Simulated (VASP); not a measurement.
```xyz
2
Lattice="0.0000 2.6986 2.6986 2.6986 0.0000 2.6986 2.6986 2.6986 0.0000" Properties=species:S:1:pos:R:3 pbc="T T T"
Cd     0.0000     2.6986     2.6986
S      2.6986     2.6986     2.6986
```

Computed with PBEsol GGA, VASP's PBE PAW potentials (set 64) (plane waves; VASP). Settings: 400 eV cut-off, 19×19×19 Γ-centred mesh, Gaussian smearing of 0.010 eV, potentials Cd S.

Q: Give the direction-averaged independent-particle dielectric function (no local fields, no excitons; a broadening of 0.1 eV leaves a tail below the gap, and fine structure carries the noise of the k-mesh).

A: 
```json
[
 {"ħω (eV)": "0.00", "ε₁": "9.71", "ε₂": "0.00"},
 {"ħω (eV)": "0.40", "ε₁": "9.79", "ε₂": "0.04"},
 {"ħω (eV)": "0.80", "ε₁": "10.04", "ε₂": "0.09"},
 {"ħω (eV)": "1.30", "ε₁": "10.69", "ε₂": "0.18"},
 {"ħω (eV)": "1.70", "ε₁": "11.69", "ε₂": "0.45"},
 {"ħω (eV)": "2.20", "ε₁": "13.25", "ε₂": "1.42"},
 {"ħω (eV)": "2.60", "ε₁": "15.21", "ε₂": "3.71"},
 {"ħω (eV)": "3.10", "ε₁": "15.84", "ε₂": "7.01"},
 {"ħω (eV)": "3.50", "ε₁": "16.37", "ε₂": "11.88"},
 {"ħω (eV)": "4.00", "ε₁": "10.98", "ε₂": "19.81"},
 {"ħω (eV)": "4.40", "ε₁": "2.54", "ε₂": "19.77"},
 {"ħω (eV)": "4.80", "ε₁": "-4.37", "ε₂": "13.10"},
 {"ħω (eV)": "5.30", "ε₁": "-2.26", "ε₂": "8.09"},
 {"ħω (eV)": "5.70", "ε₁": "-0.97", "ε₂": "7.43"},
 {"ħω (eV)": "6.20", "ε₁": "-1.63", "ε₂": "6.05"},
 {"ħω (eV)": "6.60", "ε₁": "-1.61", "ε₂": "5.16"},
 {"ħω (eV)": "7.10", "ε₁": "-1.32", "ε₂": "4.71"},
 {"ħω (eV)": "7.50", "ε₁": "-0.27", "ε₂": "3.54"},
 {"ħω (eV)": "8.00", "ε₁": "0.76", "ε₂": "4.38"},
 {"ħω (eV)": "8.40", "ε₁": "-1.49", "ε₂": "6.15"},
 {"ħω (eV)": "8.90", "ε₁": "-2.51", "ε₂": "3.99"},
 {"ħω (eV)": "9.30", "ε₁": "-1.65", "ε₂": "2.87"},
 {"ħω (eV)": "9.70", "ε₁": "-1.22", "ε₂": "2.56"},
 {"ħω (eV)": "10.20", "ε₁": "-1.53", "ε₂": "2.62"},
 {"ħω (eV)": "10.60", "ε₁": "-1.71", "ε₂": "2.22"},
 {"ħω (eV)": "11.10", "ε₁": "-1.29", "ε₂": "1.72"},
 {"ħω (eV)": "11.50", "ε₁": "-0.94", "ε₂": "1.42"},
 {"ħω (eV)": "12.00", "ε₁": "-0.81", "ε₂": "1.28"},
 {"ħω (eV)": "12.40", "ε₁": "-0.62", "ε₂": "1.06"},
 {"ħω (eV)": "12.90", "ε₁": "-0.40", "ε₂": "1.25"},
 {"ħω (eV)": "13.30", "ε₁": "-0.29", "ε₂": "1.05"},
 {"ħω (eV)": "13.80", "ε₁": "-0.22", "ε₂": "1.04"}
]
```
ε₂ peaks at 4.1 eV (height 20.7), 8.3 eV (height 6.4); ε₁(0) averages 9.71, so the electronic refractive index below the gap tends to √9.71 = 3.12.

The structure comes from a computed database's CdS entry (Fm-3m); how it stands against other phases isn't given here. It was relaxed first, which changed the volume by -6 %.
